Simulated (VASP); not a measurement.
Output of a VASP run:

OUTCAR:
```


 HEAD OF MICROSCOPIC STATIC DIELECTRIC TENSOR (INDEPENDENT PARTICLE, excluding Hartree and local field effects)
 ------------------------------------------------------
           6.190486     0.000000    -0.000000
          -0.000000     6.190486     0.000000
           0.000000    -0.000000     6.190486
 ------------------------------------------------------

 MACROSCOPIC STATIC DIELECTRIC TENSOR (including local field effects in DFT)
 ------------------------------------------------------
           5.570766     0.000000    -0.000000
           0.000000     5.570766    -0.000000
          -0.000000     0.000000     5.570766
 ------------------------------------------------------

 PIEZOELECTRIC TENSOR (including local field effects)  for field in x, y, z        (e  Angst)
          XX          YY          ZZ          XY          YZ          ZX
  --------------------------------------------------------------------------------
  x     0.00000     0.00000     0.00000     0.00000     0.00000     0.00000
  y     0.00000     0.00000     0.00000     0.00000     0.00000     0.00000
  z     0.00000     0.00000     0.00000     0.00000     0.00000     0.00000

 PIEZOELECTRIC TENSOR (including local field effects)  for field in x, y, z        (C/m^2)
          XX          YY          ZZ          XY          YZ          ZX
  --------------------------------------------------------------------------------
  x     0.00000     0.00000     0.00000     0.00000     0.00000     0.00000
  y     0.00000     0.00000     0.00000     0.00000     0.00000     0.00000
  z     0.00000     0.00000     0.00000     0.00000     0.00000     0.00000

 BORN EFFECTIVE CHARGES (including local field effects) (in |e|, cummulative output)
 ---------------------------------------------------------------------------------
 ion    1
    1     2.04857     0.00000    -0.00000
    2     0.00000     2.04857    -0.00000
    3    -0.00000    -0.00000     2.04857
 ion    2
    1    -2.04857    -0.00000     0.00000
    2    -0.00000    -2.04857     0.00000
    3     0.00000     0.00000    -2.04857

   1 f  =    0.064512 THz     0.405344 2PiTHz    2.151903 cm-1     0.266802 meV

   2 f  =    0.064512 THz     0.405344 2PiTHz    2.151903 cm-1     0.266802 meV

   3 f  =    0.064512 THz     0.405344 2PiTHz    2.151903 cm-1     0.266802 meV

   4 f/i=    0.923374 THz     5.801727 2PiTHz   30.800426 cm-1     3.818764 meV

   5 f/i=    0.923374 THz     5.801727 2PiTHz   30.800426 cm-1     3.818764 meV

   6 f/i=    0.923374 THz     5.801727 2PiTHz   30.800426 cm-1     3.818764 meV

 MACROSCOPIC STATIC DIELECTRIC TENSOR IONIC CONTRIBUTION
 ------------------------------------------------------
         144.792984     0.000000    -0.000000
           0.000000   144.792984     0.000000
          -0.000000     0.000000   144.792984
 ------------------------------------------------------

 ELASTIC MODULI CONTR FROM IONIC RELAXATION (kBar)
 Direction    XX          YY          ZZ          XY          YZ          ZX
 --------------------------------------------------------------------------------
 XX           0.0000      0.0000      0.0000      0.0000      0.0000      0.0000
 YY           0.0000      0.0000      0.0000      0.0000      0.0000      0.0000
 ZZ           0.0000      0.0000      0.0000      0.0000      0.0000      0.0000
 XY           0.0000      0.0000      0.0000      0.0000      0.0000      0.0000
 YZ           0.0000      0.0000      0.0000      0.0000      0.0000      0.0000
 ZX           0.0000      0.0000      0.0000      0.0000      0.0000      0.0000
 --------------------------------------------------------------------------------
...
```
(Selected blocks of OUTCAR.)

**POSCAR**
```
TlCl
1
    3.8400000000     0.0000000000     0.0000000000
    0.0000000000     3.8400000000     0.0000000000
    0.0000000000     0.0000000000     3.8400000000
Tl Cl
1 1
Direct
  0.0000000000   0.0000000000   0.0000000000
  0.5000000000   0.5000000000   0.5000000000
```

### Question
Write an INCAR and KPOINTS that could have produced this output.

### Answer
Several could match; the one computed here: the input of the run itself, LDA (Ceperley-Alder, Perdew-Zunger), plane waves, VASP's LDA PAW potentials (set 64).

**INCAR**
```
ALGO = Normal
EDIFF = 1E-8
ENCUT = 300
IBRION = 8
ISIF = 2
ISMEAR = -1
LASPH = .TRUE.
LCHARG = .FALSE.
LEPSILON = .TRUE.
LMAXMIX = 4
LREAL = .FALSE.
LWAVE = .FALSE.
NELM = 100
NSW = 1
PREC = Accurate
SIGMA = 0.02
SYSTEM = TlCl
```

**KPOINTS**
```
Automatic mesh
0
Gamma
7 7 7
0 0 0
```

POTCAR, in this order: Tl_d Cl (LDA.64 set). Program: vasp_std.

At this cut-off the stress carries a Pulay error, which pulls relaxed volumes low. The dielectric response may not be converged in the k-mesh; for small gaps it tends to come out too large.

The structure is a typed TlCl crystal (Pm-3m). The cell was not relaxed at this level. The run is one of a series of settings (EDIFF = 1E-8, GGA removed, IBRION = 8, LEPSILON = .TRUE., NSW = 1, POTCAR Tl_d Cl (LDA.64 set) against the base run), some of them coarse on purpose.
